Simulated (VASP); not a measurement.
A convergence study with VASP on Be (hcp): a few settings are varied, all else stays as given below, so the limit is that of these other settings. The cell's lengths are 1 % over those of the tabulated start and one atom is moved, so it is off equilibrium.

```
CELL_PARAMETERS angstrom
      1.15645    -2.00303     0.00000
      1.15645     2.00303     0.00000
      0.00000     0.00000     3.61580
ATOMIC_POSITIONS crystal
  Be 0.33333 0.66667 0.25000
  Be 0.69287 0.35953 0.75000
```

Method: PBE GGA, VASP's PBE PAW potentials (set 64) (plane waves; VASP 6.6.1). The last row used: LREAL = Auto, 600 eV cut-off, 15×15×8 Γ-centred mesh, first-order Methfessel-Paxton smearing of 0.10 eV, potentials Be.

| setting | E (eV/atom) | pressure (GPa) | largest force (eV/Å) | plane waves |
|---|---|---|---|---|
| ENCUT = 300, LREAL = .FALSE., PREC = Normal | -3.7520 | -6.16 | 0.199 | 214 |
| ENCUT = 400, LREAL = .FALSE., PREC = Normal | -3.7528 | -6.24 | 0.199 | 318 |
| ENCUT = 500, LREAL = .FALSE., PREC = Normal | -3.7534 | -6.23 | 0.199 | 446 |
| ENCUT = 600, LREAL = .FALSE., PREC = Normal | -3.7534 | -6.22 | 0.199 | 572 |
| ENCUT = 500, LREAL = .FALSE., PREC = Accurate | -3.7534 | -6.23 | 0.199 | 446 |
| ENCUT = 600, LREAL = .FALSE., PREC = Accurate | -3.7534 | -6.22 | 0.199 | 572 |
| ENCUT = 300, LREAL = Auto, PREC = Normal | -3.7521 | -6.17 | 0.199 | 214 |
| ENCUT = 400, LREAL = Auto, PREC = Normal | -3.7529 | -6.25 | 0.200 | 318 |
| ENCUT = 500, LREAL = Auto, PREC = Normal | -3.7536 | -6.25 | 0.199 | 446 |
| ENCUT = 600, LREAL = Auto, PREC = Normal | -3.7533 | -6.22 | 0.200 | 572 |
| ENCUT = 300, LREAL = Auto, PREC = Accurate | -3.7521 | -6.16 | 0.199 | 214 |
| ENCUT = 400, LREAL = Auto, PREC = Accurate | -3.7530 | -6.26 | 0.199 | 318 |
| ENCUT = 500, LREAL = Auto, PREC = Accurate | -3.7536 | -6.22 | 0.199 | 446 |
| ENCUT = 600, LREAL = Auto, PREC = Accurate | -3.7535 | -6.21 | 0.199 | 572 |

Left out are rungs that failed or repeat a setting and relaxations that didn't move; long series are thinned to 24 rows.

The compound is Be in the hcp structure. The cell was not relaxed at this level, it is distorted from the ideal structure.
